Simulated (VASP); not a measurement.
Method: exact exchange on PBE orbitals, VASP's PBE PAW potentials (set 64) (plane waves; VASP).

The input files of a VASP run:

File KPOINTS:
```
Automatic mesh
0
Gamma
6 6 6
0 0 0
```

INCAR:
```
SYSTEM = BN
PREC = Normal; ENCUT = 500; LREAL = .FALSE.
LASPH = .TRUE.; ISYM = 3
EDIFF = 1E-8; NELM = 1; ALGO = Eigenval
ISMEAR = 0; SIGMA = 0.01
GGA = PE; AGGAC = 0.0; ALDAC = 0.0
LHFCALC = .TRUE.; AEXX = 1.0; PRECFOCK = Normal
LWAVE = .FALSE.; LCHARG = .FALSE.
```

### POSCAR
```
BN
1
    0.0000000000     1.8075000000     1.8075000000
    1.8075000000     0.0000000000     1.8075000000
    1.8075000000     1.8075000000     0.0000000000
B N
1 1
Direct
  0.0000000000   0.0000000000   0.0000000000
  0.2500000000   0.2500000000   0.2500000000
```

POTCAR, in this order: B_GW N_GW_new (PBE.64 set). Program: vasp_std. Read from the step before: WAVECAR.

The resulting files:

### OSZICAR
```
       N       E                     dE             d eps       ncg     rms          rms(c)
EIG:   1    -0.295250883464E+02   -0.29525E+02    0.00000E+00     0   0.000E+00
   1 F= -.29525088E+02 E0= -.29525088E+02  d E =-.115231E-93
```

File OUTCAR:
```
------------------------ aborting loop because EDIFF is reached ----------------------------------------
  volume of cell :       11.81
      direct lattice vectors                 reciprocal lattice vectors
     0.000000000  1.807500000  1.807500000    -0.276625173  0.276625173  0.276625173
     1.807500000  0.000000000  1.807500000     0.276625173 -0.276625173  0.276625173
     1.807500000  1.807500000  0.000000000     0.276625173  0.276625173 -0.276625173
  FREE ENERGIE OF THE ION-ELECTRON SYSTEM (eV)
  ---------------------------------------------------
  free  energy   TOTEN  =       -29.5250883464 eV

  energy  without entropy=      -29.5250883464  energy(sigma->0) =      -29.52508835

  exchange ACFDT corr.  =         0.00000000  see jH, gK, PRB 81, 115126
```
(Selected blocks of OUTCAR.)

### OUTCAR
```
 val. band max:        5.0925944274   @ k =   0.0000   0.0000   0.0000

 cond. band min:      18.4380213551   @ k =   0.5000   0.5000   0.0000


 Fermi energy:         8.8481751451

 k-point     1 :       0.0000    0.0000    0.0000
  band No.  band energies     occupation
      1     -22.5393      2.00000
      2       5.0923      2.00000
      3       5.0926      2.00000
      4       5.0926      2.00000
      5      24.2791      0.00000
      6      24.2792      0.00000
      7      24.2792      0.00000
      8      26.0998      0.00000

 k-point     2 :       0.1667    0.0000    0.0000
  band No.  band energies     occupation
      1     -21.6704      2.00000
      2       1.1321      2.00000
      3       4.3109      2.00000
      4       4.3112      2.00000
      5      24.7410      0.00000
      6      25.4621      0.00000
      7      25.4622      0.00000
      8      28.6575      0.00000

 k-point     3 :       0.3333    0.0000    0.0000
  band No.  band energies     occupation
      1     -19.2720      2.00000
      2      -5.5015      2.00000
      3       3.0389      2.00000
      4       3.0391      2.00000
      5      25.3113      0.00000
      6      26.5648      0.00000
      7      26.5649      0.00000
      8      31.6583      0.00000

 k-point     4 :       0.5000    0.0000    0.0000
  band No.  band energies     occupation
      1     -17.1913      2.00000
      2      -9.2080      2.00000
      3       2.5113      2.00000
      4       2.5115      2.00000
      5      25.5443      0.00000
      6      26.5220      0.00000
      7      26.5221      0.00000
      8      32.4491      0.00000

 k-point     5 :       0.1667    0.1667    0.0000
  band No.  band energies     occupation
      1     -21.3819      2.00000
      2       2.2520      2.00000
      3       2.8789      2.00000
      4       2.8791      2.00000
      5      22.7806      0.00000
      6      27.4910      0.00000
      7      27.4910      0.00000
...
```

The energy and bands hold exact exchange only, evaluated once on PBE orbitals, with no correlation.

The compound is BN in the zinc blende structure. The cell was not relaxed at this level. The k-mesh is coarse (spacing up to 0.50 per Å, 2π included), so the numbers may not be converged in it.
